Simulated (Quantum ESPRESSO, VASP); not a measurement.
**One structure in several programs: CeMg3 (Fm-3m, 4 atoms in the cell)**

Self-consistent single point, at a second geometry (lattice scaled by 0.98). First geometry:

```
CeMg3
1.0
    0.00000     3.68741     3.68741
    3.68741     0.00000     3.68741
    3.68741     3.68741     0.00000
Ce Mg
1 3
Direct
  0.00000   0.00000   0.00000
  0.75000   0.75000   0.75000
  0.25000   0.25000   0.25000
  0.50000   0.50000   0.50000
```
Moments meant for the start (each program seeds them in its own way; μB, in the order of the atoms Ce Mg Mg Mg): 1.0 0.0 0.0 0.0.

Shared settings, as Quantum ESPRESSO writes them: occupations = smearing; smearing = gauss; degauss = 0.0147 Ry; nspin = 2; K_POINTS = automatic 5 5 5 0 0 0. Potentials and cutoffs stand in the table.

```json
[
 {"code": "VASP", "model": "LDA (PZ), VASP's LDA PAW potentials (set 64)", "ΔF from the first geometry (meV/atom)": "-15.2", "pressure (GPa)": "-0.57", "size of the net moment (μB/atom)": "0.23", "cutoff": "300 eV"},
 {"code": "Quantum ESPRESSO", "model": "LDA (PZ), SSSP 1.1.2 efficiency (PBE) pseudopotentials", "ΔF from the first geometry (meV/atom)": "-7.3", "pressure (GPa)": "-0.19", "size of the net moment (μB/atom)": "0.00", "cutoff": "50 Ry"}
]
```

Quantum ESPRESSO's run changed its magnetic state between the geometries: 0.99 μB per cell at the first, none at the second. Its ΔF therefore holds the energy between two states as well as that of the compression, and needn't agree with its pressures.

VASP's run kept its moment: 0.98 μB per cell in size at the first geometry, 0.93 at the second. The two rows thus compare a magnetic with a non-magnetic state, and their differences in ΔF and pressure don't measure how well the programs agree. Which state is lower in Quantum ESPRESSO at the second geometry was not tested.

On VASP's run: spin-orbit coupling is off. With one magnetic atom in the cell only a parallel order is possible. With U or open f shells several self-consistent states can exist. The f electrons are in the valence without U or exact exchange, which can misplace them near the Fermi level. Spin-orbit terms, which matter for f shells, are left out.

The spread over the programs that give each value: ΔF from the first geometry within 7.9 meV/atom; pressure within 0.38 GPa; size of the net moment within 0.23 μB/atom.

VASP's run is marked for a possible Pulay error in its stress at this cutoff; no cutoff test was made.

The starting cell comes from a database of computed structures (which also holds hypothetical and non-ambient phases and stackings), without a prior relaxation at this level. For this run, on top of that: lattice scaled by 0.98.

Left out of this page: unnamed code (with a known weakness of the program); Elk and FLEUR (not drawn, or without a comparable value).
